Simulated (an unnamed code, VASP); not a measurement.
# HfO2 in two plane-wave programs, part 2 of 2

Aim: how closely do two programs agree when they are given the same cell, functional and k mesh? The cell is taken from a series of runs on this material, whose earlier steps may have relaxed, scaled, displaced or heated it; both programs get it as it stands.

VASP 6.6.1 and the unnamed code.

So far. Step 2 (VASP: single point, PBEsol, pair 1): The run ends at a pressure of 1.28 GPa, with forces up to 2.4 eV/Å.

**7. VASP: single point, PBEsol, pair 2**

Level of this step: PBEsol; plane waves and PAW (Hf_pv, O) (VASP).

The same cell, functional, mesh and smearing now go to VASP, with its own data sets.

INCAR

```
SYSTEM = HfO2
PREC = Accurate
ENCUT = 520
EDIFF = 1E-06
NELM = 120
ISMEAR = 0
SIGMA = 0.02
LREAL = .FALSE.
ALGO = Normal
GGA = PS
NBANDS = 42
LASPH = .TRUE.
LORBIT = 11
LWAVE = .FALSE.
LCHARG = .FALSE.
ISIF = 2
LDIPOL = .TRUE.
IDIPOL = 3
DIPOL = 0.5 0.5 0.348
LVHAR = .TRUE.
GGA_COMPAT = .FALSE.
EFERMI = MIDGAP
NELMDL = -8
KPAR = 2
```

POSCAR

```
HfO2
1.0
    4.6256484046      2.6706193515      0.0000000000
    0.0000000000      5.3412387032      0.0000000000
    0.0000000000      0.0000000000     28.7000000000
Hf O
3 6
Direct
    0.0000000000      0.3333333333      0.3484320557
    0.3333333333      0.6666666667      0.3484320557
    0.6666666667      0.0000000000      0.3484320557
    0.3333333333      0.0000000000      0.3887651227
    0.6666666667      0.3333333333      0.3887651227
    0.0000000000      0.6666666667      0.3887651227
    0.3333333333      0.0000000000      0.3080989887
    0.6666666667      0.3333333333      0.3080989887
    0.0000000000      0.6666666667      0.3080989887
```

KPOINTS

```
Automatic mesh
0
Gamma
6 6 1
0 0 0
```

The projector-augmented-wave data sets are Hf_pv and O (PBE family, release 64).

Command:

```console
$ mpirun -np 2 vasp_std
```

Numbers of over 12 decimals in the logs are rounded to 6 here.

Log:

```text
[banner, memory and clock lines left out]
running    2 mpi-ranks, on    1 nodes
[...]
[... a notice as in an earlier step ...]

 LDA part: xc-table for (Slater+PW92), standard interpolation
 POSCAR, INCAR and KPOINTS ok, starting setup
[...]
entering main loop
       N       E                     dE             d eps       ncg     rms          rms(c)
DAV:   1     0.565683658008E+03    0.56568E+03   -0.29699E+04   740   0.119E+03
DAV:   2     0.462052497468E+01   -0.56106E+03   -0.54435E+03   858   0.280E+02
DAV:   3    -0.991073972205E+02   -0.10373E+03   -0.10294E+03   644   0.118E+02
DAV:   4    -0.102741641887E+03   -0.36342E+01   -0.36145E+01   768   0.234E+01
[...]
DAV:  25    -0.879854471547E+02   -0.46852E-05   -0.10053E-07   488   0.985E-04    0.932E-04
DAV:  26    -0.879854485116E+02   -0.13569E-05   -0.32333E-08   478   0.549E-04    0.411E-04
DAV:  27    -0.879854491183E+02   -0.60674E-06   -0.65211E-09   410   0.348E-04
   1 F= -.87985449E+02 E0= -.87985449E+02  d E =0.000000E+00
```

Hardware: 2 MPI ranks of Intel Xeon 6975P-C (Granite Rapids), shared host.

Parts of OUTCAR (step 7):

```text
  Total       -1.3635611     -1.3635611     -1.1020429      0.0000000      0.0000000      0.0000000
  in kB       -3.0809786     -3.0809786     -2.4900759      0.0000000      0.0000000      0.0000000
  external PRESSURE =      -2.8840110 kB  Pullay stress =       0.0000000 kB

 POSITION                                       TOTAL-FORCE (eV/Angst)
 -----------------------------------------------------------------------------------
      0.00000      1.78041     10.00000         0.000000     -0.000000      0.000000
      1.54188      4.45103     10.00000         0.000000     -0.000000      0.000000
      3.08377      1.78041     10.00000        -0.000000     -0.000000      0.000000
      1.54188      0.89021     11.15756         0.000000     -0.000000     -0.136105
      3.08377      3.56083     11.15756        -0.000000      0.000000     -0.136105
      0.00000      3.56083     11.15756         0.000000      0.000000     -0.136105
      1.54188      0.89021      8.84244         0.000000      0.000000      0.136105
      3.08377      3.56083      8.84244         0.000000      0.000000      0.136105
      0.00000      3.56083      8.84244         0.000000     -0.000000      0.136105
 -----------------------------------------------------------------------------------
    total drift:                                0.000002     -0.000001      0.000053

  FREE ENERGIE OF THE ION-ELECTRON SYSTEM (eV)
  ---------------------------------------------------
  free  energy   TOTEN  =       -87.9854491183 eV

  energy  without entropy=      -87.9854491183  energy(sigma->0) =      -87.98544912

[... 3 further parts left out ...]
[key lines of the parts left out:]
E-fermi :  -5.5815
```

The run ends at a pressure of -0.29 GPa, with forces up to 0.14 eV/Å.

**8. Differences**

What differs besides the data sets and the points named for the pairs above, as far as they apply: the data sets hold 114 valence electrons in the unnamed code (on its default PAW (the set named soft_2) files) and 66 in VASP. Total energies have different zeros and are not compared.

Both answers:

| quantity | unnamed code | VASP | difference |
| --- | --- | --- | --- |
| gap on the k mesh (eV) | 2.031 | 1.995 | +0.036 |

Forces (eV/Å; atoms numbered as in POSCAR):

| atom | unnamed code x, y, z | VASP x, y, z |
| --- | --- | --- |
| Hf1 | 0.000, 0.000, 0.000 | 0.000, 0.000, 0.000 |
| Hf2 | 0.000, 0.000, 0.000 | 0.000, 0.000, 0.000 |
| Hf3 | 0.000, 0.000, 0.000 | 0.000, 0.000, 0.000 |
| O4 | 0.000, 0.000, -0.001 | 0.000, 0.000, -0.136 |
| O5 | 0.000, 0.000, -0.001 | 0.000, 0.000, -0.136 |
| O6 | 0.000, 0.000, -0.001 | 0.000, 0.000, -0.136 |
| O7 | 0.000, 0.000, 0.001 | 0.000, 0.000, 0.136 |
| O8 | 0.000, 0.000, 0.001 | 0.000, 0.000, 0.136 |
| O9 | 0.000, 0.000, 0.001 | 0.000, 0.000, 0.136 |

The forces differ by 64 meV/Å r.m.s., where the r.m.s. force is 0.000 eV/Å in the unnamed code and 0.064 eV/Å in VASP: the atoms lie near their places of rest in the unnamed code, so a percentage would say little (all taken over all components). A gap on the mesh is an upper bound, since the band edges may lie between its points; neither run holds spin-orbit coupling, which can move the band edges of a compound of Hf. Where the cell holds vacuum, a pressure given here is an average over it and none of the material.

**9. VASP: single point, PBEsol, pair 3**

With cell and atoms fixed, the geometry can't cause a difference; cores, projectors, grids and the points listed under the comparison can.

INCAR is that of step 7.

POSCAR

```
HfO2
1.0
    4.6256484046      2.6706193515      0.0000000000
    0.0000000000      5.3412387032      0.0000000000
    0.0000000000      0.0000000000     28.7000000000
Hf O
3 6
Direct
    0.0000000001      0.3333333334      0.3470383275
    0.3333333334      0.6666666667      0.3484320378
    0.6666666667      0.0000000000      0.3498257481
    0.3352524456      0.9990404440      0.3887651048
    0.6657071107      0.3323737773      0.3887651048
    0.9990404440      0.6685857789      0.3887651048
    0.3314142212      0.0009595561      0.3080989708
    0.6676262228      0.3342928894      0.3080989708
    0.0009595562      0.6647475545      0.3080989708
```

KPOINTS is that of step 7.

Command:

```console
$ mpirun -np 2 vasp_std
```

Log:

```text
[... set-up lines as in an earlier step ...]
 entering main loop
       N       E                     dE             d eps       ncg     rms          rms(c)
DAV:   1     0.565655097680E+03    0.56566E+03   -0.29701E+04   740   0.119E+03
DAV:   2     0.433555283736E+01   -0.56132E+03   -0.54442E+03   866   0.280E+02
DAV:   3    -0.992181381182E+02   -0.10355E+03   -0.10275E+03   660   0.118E+02
DAV:   4    -0.102764411922E+03   -0.35463E+01   -0.35320E+01   784   0.231E+01
[...]
DAV:  26    -0.879967372041E+02   -0.72059E-05   -0.22334E-07   472   0.893E-04    0.970E-04
DAV:  27    -0.879967384497E+02   -0.12456E-05   -0.33923E-08   492   0.642E-04    0.351E-04
DAV:  28    -0.879967392192E+02   -0.76952E-06   -0.96698E-09   416   0.301E-04
   1 F= -.87996739E+02 E0= -.87996739E+02  d E =0.000000E+00
```

Hardware: 2 MPI ranks of Intel Xeon 6975P-C (Granite Rapids), shared host.

Parts of OUTCAR (step 9):

```text
  Total       -1.2796005     -1.2796005     -1.0258906      0.0000000      0.0000000     -0.0000000
  in kB       -2.8912688     -2.8912688     -2.3180091      0.0000000      0.0000000     -0.0000000
  external PRESSURE =      -2.7001822 kB  Pullay stress =       0.0000000 kB

 POSITION                                       TOTAL-FORCE (eV/Angst)
 -----------------------------------------------------------------------------------
      0.00000      1.78041      9.96000        -0.000000     -0.000000     -0.271134
      1.54188      4.45103     10.00000        -0.000000     -0.000000     -0.000000
      3.08377      1.78041     10.04000        -0.000000     -0.000000      0.271134
      1.55076      6.23145     11.15756         0.004143     -0.014006     -0.128371
      3.07933      3.55314     11.15756        -0.014201      0.003415     -0.128371
      4.62121      6.23913     11.15756         0.010058      0.010591     -0.128371
      1.53301      0.89021      8.84244        -0.004143     -0.014006      0.128371
      3.08820      3.56851      8.84244        -0.010058      0.010591      0.128371
      0.00444      3.55314      8.84244         0.014201      0.003415      0.128371
 -----------------------------------------------------------------------------------
    total drift:                               -0.000025      0.000016      0.000054

  FREE ENERGIE OF THE ION-ELECTRON SYSTEM (eV)
  ---------------------------------------------------
  free  energy   TOTEN  =       -87.9967392192 eV

  energy  without entropy=      -87.9967392192  energy(sigma->0) =      -87.99673922

[... 2 parts as in an earlier step ...]

[... 1 further part left out ...]
[key lines of the parts left out:]
E-fermi :  -5.5713
```

The run ends at a pressure of -0.27 GPa, with forces up to 0.27 eV/Å.

**10. The unnamed code: single point, PBEsol, pair 3**

The same cell, functional, mesh and smearing now go to the unnamed code, which takes its cutoff from its data sets.

The cell is taken from a series of runs on this material, whose earlier steps may have relaxed, scaled, displaced or heated it; both programs get it as it stands.

input.yaml

```yaml
crystal:
  lattice:
    - [4.6256484046, 2.6706193515, 0.0]
    - [0.0, 5.3412387032, 0.0]
    - [0.0, 0.0, 28.7]
  atoms:
    - { symbol: Hf, position: [1.0, 0.3333333333, 0.3470383275] }
    - { symbol: Hf, position: [0.3333333333, 0.6666666667, 0.348432041] }
    - { symbol: Hf, position: [0.6666666667, 1.0, 0.3498257481] }
    - { symbol: O, position: [0.3352524395, 0.9990404363, 0.3887651113] }
    - { symbol: O, position: [0.6657071197, 0.332373756, 0.3887651227] }
    - { symbol: O, position: [-0.000959594, 0.6685857728, 0.3887651341] }
    - { symbol: O, position: [0.3314142272, 1.0009595637, 0.3080989774] }
    - { symbol: O, position: [0.6676262136, 0.3342929106, 0.3080989888] }
    - { symbol: O, position: [0.000959594, 0.6647475605, 0.3080990001] }
  periodic: [true, true, false]
kpoints:
  mp_grid: { grid: [6, 6, 1] }
hamiltonian:
  xc: pbesol
scf:
  occupations: { method: gaussian, width: 0.02 }
output:
  forces: true
  stress: true
  eigenvalues: true
```

Command:

```console
$ dft run input.yaml --threads 8 --pin off --max-ram 14336MiB --backend cpu --events-out ev --progress --plain --runs-dir out
```

Log:

```text
[...]
k-point 1: bands = [... 53 lower, -9.8427, -8.4119, -8.4030, -8.3751, -6.1709, -6.0946, -4.4478, -2.9088, ... 8 higher]
  k-point 2: bands = [... 53 lower, -9.9332, -8.3410, -8.2867, -8.2624, -6.1487, -5.9025, -5.0049, -2.1141, ... 8 higher]
  k-point 6: bands = [... 53 lower, -10.1807, -8.2925, -8.2925, -8.2829, -5.8199, -5.8115, -5.8115, -1.6633, ... 8 higher]
  ° read free of the cell's end (the report's vacuum.weakly_bound_levels)
[key lines of the parts left out:]
SCF converged after 8 iterations
Free energy (F): -50168.522103 eV
Fermi energy:    -7.199171 eV
P = ½ c Tr σ = 0.0506 N/m
```

Wall time 5.1 s (8 threads of Arm Neoverse V1, shared host); peak memory 1.7 GiB.

**11. Differences**

What differs besides the data sets and the points named for the pairs above, as far as they apply: the data sets hold 114 valence electrons in the unnamed code (on its default PAW (the set named soft_2) files) and 66 in VASP. Total energies have different zeros and are not compared.

Compared:

| quantity | unnamed code | VASP | difference |
| --- | --- | --- | --- |
| gap on the k mesh (eV) | 2.056 | 2.020 | +0.036 |

Forces (eV/Å; atoms numbered as in POSCAR):

| atom | unnamed code x, y, z | VASP x, y, z |
| --- | --- | --- |
| Hf1 | 0.000, 0.000, -0.280 | 0.000, 0.000, -0.271 |
| Hf2 | 0.000, 0.000, 0.000 | 0.000, 0.000, 0.000 |
| Hf3 | 0.000, 0.000, 0.280 | 0.000, 0.000, 0.271 |
| O4 | 0.002, -0.013, 0.007 | 0.004, -0.014, -0.128 |
| O5 | -0.012, 0.005, 0.007 | -0.014, 0.003, -0.128 |
| O6 | 0.011, 0.008, 0.007 | 0.010, 0.011, -0.128 |
| O7 | -0.002, -0.013, -0.007 | -0.004, -0.014, 0.128 |
| O8 | -0.011, 0.008, -0.007 | -0.010, 0.011, 0.128 |
| O9 | 0.012, 0.005, -0.007 | 0.014, 0.003, 0.128 |

The forces differ by 64 meV/Å r.m.s., which is 66.5 % of the r.m.s. force of 0.096 eV/Å (both taken over all components). A gap on the mesh is an upper bound, since the band edges may lie between its points; neither run holds spin-orbit coupling, which can move the band edges of a compound of Hf. Where the cell holds vacuum, a pressure given here is an average over it and none of the material.

**12. Summary of results**

```yaml
r_m_s_force_difference_single_point_pbesol_pair_1: 4.7 % of the r.m.s. force
r_m_s_force_difference_single_point_pbesol_pair_2: 64 meV/Å
r_m_s_force_difference_single_point_pbesol_pair_3: 64 meV/Å
```

In words: The r.m.s. force difference is 64 meV/Å (single point, PBEsol, pair 2), beyond the 12 meV/Å picked in this series as the mark of a large difference. The data sets hold unlike numbers of valence electrons (38 in the unnamed code and 22 in VASP and 114 in the unnamed code and 66 in VASP), so part of the differences may come from the potentials. For single point, PBEsol, pair 1, no further run moves any of the tabulated differences by more than a quarter of its size. What causes the difference of the single point, PBEsol, pair 2 pair stays open here. What causes the difference of the single point, PBEsol, pair 3 pair stays open here. 4 further pairs of this series are not shown here. Such differences can come from data sets, numerical settings and the points named under the comparisons, not from the functional's error against experiment.

[Lines on the potential files, build, host, timing and source positions are cut from VASP's logs without a mark.]

[Logs are printed without paths, hosts, clocks, repeated set-up lines and the standing remarks that a program may print on its own settings, such as how far it seeks lower states.]

[Hosts, paths, dates, database ids (printed as entryN), source tags and the programs' standing remarks are cut or masked in the printed files.]

[VASP runs that did not converge can be left out without a line of their own.]
